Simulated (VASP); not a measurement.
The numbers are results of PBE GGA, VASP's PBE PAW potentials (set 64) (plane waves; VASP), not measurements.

A VASP calculation is set up with these files.

### INCAR
```
LWAVE = F
NELECT = 44.1
LCHARG = F
ISMEAR = 0   # Gaussian
LMAXMIX = 4   # l cut-off of mixed one-centre charges
ALGO = Normal   # blocked Davidson
PREC = Accurate
ISIF = 2
SIGMA = 0.05
LREAL = F   # projection in real space or not
NELM = 100   # most electronic steps
SYSTEM = Sr(ZnSb)2
GGA = PE   # PBE
ENCUT = 400   # plane-wave cut-off (eV)
LASPH = T   # aspherical one-centre terms
EDIFF = 1E-6
```

### POSCAR
```
Sr(ZnSb)2
1.0
  4.5128600000   0.0000000000   0.0000000000
 -2.2564300000   3.9082510000   0.0000000000
  0.0000000000   0.0000000000   7.7399000000
Sr Zn Sb
1 2 2
direct
  0.0000000000   0.0000000000   0.0000000000
  0.6666670000   0.3333330000   0.3661500000
  0.3333330000   0.6666670000   0.6338500000
  0.3333330000   0.6666670000   0.2720300000
  0.6666670000   0.3333330000   0.7279700000
```

KPOINTS:
```
Automatic mesh
0
Gamma
 7 7 4
```

POTCAR, in this order: Sr_sv Zn Sb (PBE.64 set). Program: vasp_std.

The cell is charged (0.1 electron more than neutral), with a uniform compensating background. Its energy and pressure therefore depend on the convention for the zero of the potential and aren't those of the neutral compound.

Q: Estimate the energy per atom (σ→0), pressure, largest force.

A: 
| Quantity | Value |
|---|---|
| energy per atom (σ→0) | -2.816 eV/atom |
| pressure | 2.03 GPa |
| largest force | 0.114 eV/Å |

OSZICAR:
```
...
DAV:   8    -0.140827470276E+02   -0.83964E-03   -0.36435E-02  1932   0.192E+00    0.833E-01
DAV:   9    -0.140810553431E+02    0.16917E-02   -0.14456E-02  1582   0.681E-01    0.201E-01
DAV:  10    -0.140812677512E+02   -0.21241E-03   -0.17204E-03  1652   0.195E-01    0.437E-02
DAV:  11    -0.140813289163E+02   -0.61165E-04   -0.15923E-04  2254   0.746E-02    0.225E-02
DAV:  12    -0.140813718655E+02   -0.42949E-04   -0.49940E-05  1552   0.342E-02    0.695E-03
DAV:  13    -0.140813777969E+02   -0.59314E-05   -0.59192E-06  1420   0.127E-02    0.369E-03
DAV:  14    -0.140813785284E+02   -0.73158E-06   -0.15495E-06  1106   0.726E-03
   1 F= -.14081379E+02 E0= -.14081289E+02  d E =-.178437E-03
```

The structure comes from a computed database's SrZn2Sb2 entry (P-3m1); how it stands against other phases isn't given here. The cell was not relaxed at this level. The run is one of a series of settings (ISMEAR = 0, NELECT = 44.1, SIGMA = 0.05 against the base run), some of them coarse on purpose.
